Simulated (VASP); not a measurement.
Calculation: PBE GGA, VASP's PBE PAW potentials (set 64) (plane waves; VASP 6.6.1).

VASP ran on this input.

**INCAR**
```
SYSTEM = PbI2
PREC = Normal
ENCUT = 400
EDIFF = 1E-5
NELM = 100
ALGO = Fast
LREAL = .FALSE.
LASPH = .TRUE.
ISMEAR = 0
SIGMA = 0.05
GGA = PE
LMAXMIX = 4
LWAVE = .FALSE.
LCHARG = .FALSE.
NELMIN = 4
IBRION = 2
ISIF = 2
NSW = 20
EDIFFG = -0.03
```

File KPOINTS:
```
Automatic mesh
0
Gamma
7 7 4
0 0 0
```

### POSCAR
```
PbI2
1.0
  4.6628901430   0.0000000000   0.0000000000
 -2.3314450715   4.0381816079   0.0000000000
  0.0000000000   0.0000000000   7.6000316110
Pb I
1 2
Cart
  0.0000000000   0.0000000000   0.0000000000
  2.3314474029   1.3460591899   5.6312434222
 -0.0000023314   2.6921224180   1.9687881888
```

POTCAR, in this order: Pb I (PBE.64 set). Program: vasp_std.

The run wrote:

OUTCAR:
```
 ion  position               nearest neighbor table
   1  0.000  0.000  0.000-   2 3.34   3 3.34   2 3.34   3 3.34   2 3.34   3 3.34
   2  0.667  0.333  0.741-   1 3.34   1 3.34   1 3.34
   3  0.333  0.667  0.259-   1 3.34   1 3.34   1 3.34
  LATTYP: Found a hexagonal cell.
 ALAT       =     4.6628901430
 C/A-ratio  =     1.6298972049
 Subroutine PRICEL returns:
 Original cell was already a primitive cell.
 Subroutine GETGRP returns: Found 12 space group operations
The static configuration has the point symmetry D_3d.
The dynamic configuration has the point symmetry D_3d.
 Subroutine INISYM returns: Found 12 space group operations
 Subroutine IBZKPT returns following result:
 Found     28 irreducible k-points:

 Following reciprocal coordinates:
            Coordinates               Weight
  0.000000  0.000000  0.000000      1.000000
  0.142857  0.000000  0.000000      6.000000
  0.285714  0.000000  0.000000      6.000000
  0.428571 -0.000000  0.000000      6.000000
  0.142857  0.142857  0.000000      6.000000
  0.285714  0.142857  0.000000     12.000000
  0.428571  0.142857  0.000000      6.000000
  0.285714  0.285714  0.000000      6.000000
  0.000000  0.000000  0.250000      2.000000
  0.142857  0.000000  0.250000      6.000000
  0.000000  0.142857  0.250000      6.000000
  0.285714  0.000000  0.250000      6.000000
  0.000000  0.285714  0.250000      6.000000
  0.428571 -0.000000  0.250000      6.000000
  0.000000  0.428571  0.250000      6.000000
  0.142857  0.142857  0.250000     12.000000
  0.285714  0.142857  0.250000     12.000000
 -0.142857  0.428571  0.250000     12.000000
  0.428571  0.142857  0.250000     12.000000
  0.285714  0.285714  0.250000     12.000000
  0.000000  0.000000  0.500000      1.000000
  0.142857  0.000000  0.500000      6.000000
  0.285714  0.000000  0.500000      6.000000
  0.428571 -0.000000  0.500000      6.000000
  0.142857  0.142857  0.500000      6.000000
  0.285714  0.142857  0.500000     12.000000
  0.428571  0.142857  0.500000      6.000000
  0.285714  0.285714  0.500000      6.000000
   k-points           NKPTS =     28   k-points in BZ     NKDIM =     28   number of bands    NBANDS=     13
   number of dos      NEDOS =    301   number of ions     NIONS =      3
   total plane-waves  NPLWV =  23040
   dimension x,y,z NGX =    24 NGY =   24 NGZ =   40
   dimension x,y,z NGXF=    48 NGYF=   48 NGZF=   80
   ions per type =               1   2
   PREC   = normal    normal or accurate (medium, high low for compatibility)
   ISTART =      0    job   : 0-new  1-cont  2-samecut
   ICHARG =      2    charge: 1-file 2-atom 10-const
   ISPIN  =      1    spin polarized calculation?
   LNONCOLLINEAR =      F non collinear calculations
   LSORBIT =      F    spin-orbit coupling
   INIWAV =      1    electr: 0-lowe 1-rand  2-diag
   ENCUT  =  400.0 eV  29.40 Ry    5.42 a.u.   7.60  7.60 12.39*2*pi/ulx,y,z
   NELM   =    100;   NELMIN=  4; NELMDL= -5     # of ELM steps
   EDIFF  = 0.1E-04   stopping-criterion for ELM
   LREAL  =      F    real-space projection
   NLSPLINE    = F    spline interpolate recip. space projectors
   LMAXMIX     =    4 max onsite mixed and CHGCAR
   VOSKOWN=      0    Vosko Wilk Nusair interpolation
   EDIFFG = -.3E-01   stopping-criterion for IOM
   NSW    =     20    number of steps for IOM
   NBLOCK =      1;   KBLOCK =     20    inner block; outer block
   IBRION =      2    ionic relax: 0-MD 1-quasi-New 2-CG
   NFREE  =      1    steps in history (QN), initial steepest desc. (CG)
   ISIF   =      2    stress and relaxation
   ISYM   =      2    0-nonsym 1-usesym 2-fastsym
   TEIN   =    0.0    initial temperature
   TEBEG  =    0.0;   TEEND  =   0.0 temperature during run
...
```

File OSZICAR:
```
       N       E                     dE             d eps       ncg     rms          rms(c)
DAV:   1     0.813457936067E+02    0.81346E+02   -0.54069E+03   728   0.862E+02
DAV:   2    -0.200040611755E+01   -0.83346E+02   -0.79768E+02  1001   0.144E+02
DAV:   3    -0.874505907407E+01   -0.67447E+01   -0.67161E+01   878   0.471E+01
DAV:   4    -0.888207962779E+01   -0.13702E+00   -0.13698E+00  1020   0.838E+00
DAV:   5    -0.888291018758E+01   -0.83056E-03   -0.83054E-03   933   0.674E-01    0.651E+00
RMM:   6    -0.860872618233E+01    0.27418E+00   -0.30870E-01   728   0.239E+00    0.428E+00
RMM:   7    -0.860504356728E+01    0.36826E-02   -0.22193E-01   728   0.201E+00    0.198E+00
RMM:   8    -0.860302319880E+01    0.20204E-02   -0.50777E-02   728   0.115E+00    0.720E-01
RMM:   9    -0.859968110180E+01    0.33421E-02   -0.91171E-03   728   0.498E-01    0.319E-01
RMM:  10    -0.859963186198E+01    0.49240E-04   -0.84151E-04   737   0.179E-01    0.185E-01
RMM:  11    -0.859950761441E+01    0.12425E-03   -0.14949E-04   728   0.858E-02    0.228E-02
RMM:  12    -0.859950509508E+01    0.25193E-05   -0.40447E-05   648   0.443E-02
   1 F= -.85995051E+01 E0= -.85995051E+01  d E =-.859951E+01
       N       E                     dE             d eps       ncg     rms          rms(c)
DAV:   1    -0.861002733327E+01   -0.10520E-01   -0.49724E-01   773   0.380E+00    0.321E-01
RMM:   2    -0.861152293147E+01   -0.14956E-02   -0.17208E-02   728   0.876E-01    0.955E-02
RMM:   3    -0.861162150900E+01   -0.98578E-04   -0.14660E-03   728   0.345E-01    0.744E-02
RMM:   4    -0.861163237245E+01   -0.10863E-04   -0.34814E-04   731   0.168E-01    0.168E-02
RMM:   5    -0.861163664041E+01   -0.42680E-05   -0.56863E-05   644   0.770E-02
   2 F= -.86116366E+01 E0= -.86116366E+01  d E =-.121315E-01
       N       E                     dE             d eps       ncg     rms          rms(c)
DAV:   1    -0.862111055692E+01   -0.94782E-02   -0.44743E+00   728   0.114E+01    0.100E+00
RMM:   2    -0.863499101780E+01   -0.13880E-01   -0.15976E-01   728   0.268E+00    0.317E-01
RMM:   3    -0.863596527712E+01   -0.97426E-03   -0.13888E-02   728   0.106E+00    0.245E-01
RMM:   4    -0.863603071096E+01   -0.65434E-04   -0.33416E-03   732   0.520E-01    0.489E-02
RMM:   5    -0.863607866580E+01   -0.47955E-04   -0.59202E-04   759   0.241E-01    0.435E-02
RMM:   6    -0.863609324704E+01   -0.14581E-04   -0.16140E-04   728   0.116E-01    0.296E-02
RMM:   7    -0.863609751571E+01   -0.42687E-05   -0.21874E-05   516   0.423E-02
   3 F= -.86360975E+01 E0= -.86360975E+01  d E =-.365924E-01
       N       E                     dE             d eps       ncg     rms          rms(c)
DAV:   1    -0.856549203729E+01    0.70601E-01   -0.17725E+01   728   0.228E+01    0.215E+00
RMM:   2    -0.862325802344E+01   -0.57766E-01   -0.66358E-01   728   0.543E+00    0.669E-01
RMM:   3    -0.862781318467E+01   -0.45552E-02   -0.58649E-02   728   0.217E+00    0.510E-01
RMM:   4    -0.862798290859E+01   -0.16972E-03   -0.13434E-02   735   0.107E+00    0.113E-01
RMM:   5    -0.862823230254E+01   -0.24939E-03   -0.26198E-03   771   0.498E-01    0.737E-02
RMM:   6    -0.862829245394E+01   -0.60151E-04   -0.61908E-04   779   0.225E-01    0.478E-02
RMM:   7    -0.862830256571E+01   -0.10112E-04   -0.81413E-05   650   0.815E-02    0.103E-02
RMM:   8    -0.862830753316E+01   -0.49674E-05   -0.24351E-05   529   0.433E-02
   4 F= -.86283075E+01 E0= -.86283075E+01  d E =-.288024E-01
       N       E                     dE             d eps       ncg     rms          rms(c)
DAV:   1    -0.861974428192E+01    0.85583E-02   -0.66376E+00   728   0.139E+01    0.120E+00
RMM:   2    -0.864058952951E+01   -0.20845E-01   -0.23628E-01   728   0.325E+00    0.405E-01
RMM:   3    -0.864207997169E+01   -0.14904E-02   -0.21240E-02   728   0.129E+00    0.284E-01
RMM:   4    -0.864219982262E+01   -0.11985E-03   -0.45896E-03   729   0.619E-01    0.797E-02
RMM:   5    -0.864226661813E+01   -0.66796E-04   -0.83676E-04   752   0.288E-01    0.541E-02
RMM:   6    -0.864228778924E+01   -0.21171E-04   -0.21861E-04   740   0.143E-01    0.314E-02
RMM:   7    -0.864228550051E+01    0.22887E-05   -0.45256E-05   613   0.626E-02
   5 F= -.86422855E+01 E0= -.86422855E+01  d E =-.427804E-01
```

### OUTCAR
```
------------------------ aborting loop because EDIFF is reached ----------------------------------------
  FORCE on cell =-STRESS in cart. coord.  units (eV):
  Direction    XX          YY          ZZ          XY          YZ          ZX
  --------------------------------------------------------------------------------------
  Total        0.0257714      0.0257715      0.0611451      0.0000000     -0.0000000      0.0000000
  in kB        0.2885313      0.2885314      0.6845668      0.0000000     -0.0000000      0.0000000
  external PRESSURE =       0.4205432 kB  Pullay stress =       0.0000000 kB
  volume of cell :      143.11
      direct lattice vectors                 reciprocal lattice vectors
     4.662890143  0.000000000  0.000000000     0.214459267  0.123818106  0.000000000
    -2.331445072  4.038181608  0.000000000     0.000000000  0.247636213  0.000000000
     0.000000000  0.000000000  7.600031611     0.000000000  0.000000000  0.131578400
  FREE ENERGIE OF THE ION-ELECTRON SYSTEM (eV)
  ---------------------------------------------------
  free  energy   TOTEN  =        -8.6422855005 eV

  energy  without entropy=       -8.6422855005  energy(sigma->0) =       -8.64228550

 reached required accuracy - stopping structural energy minimisation
```
(Selected blocks of OUTCAR.)

File CONTCAR:
```
PbI2
   1.00000000000000
     4.6628901430000003    0.0000000000000000    0.0000000000000000
    -2.3314450715000001    4.0381816079000004    0.0000000000000000
     0.0000000000000000    0.0000000000000000    7.6000316110000004
  Pb              I
     1     2
Direct
     0.0000000000000000    0.0000000000000000    0.0000000000000000
     0.6666669999999968    0.3333330000000032    0.7557901903525298
     0.3333330000000032    0.6666669999999968    0.2442098096474701
```

The structure comes from a computed database's PbI2 entry (P-3m1); how it stands against other phases isn't given here. This run relaxes the ions in a fixed cell. Symmetry was kept, so distortions that lower it aren't found.
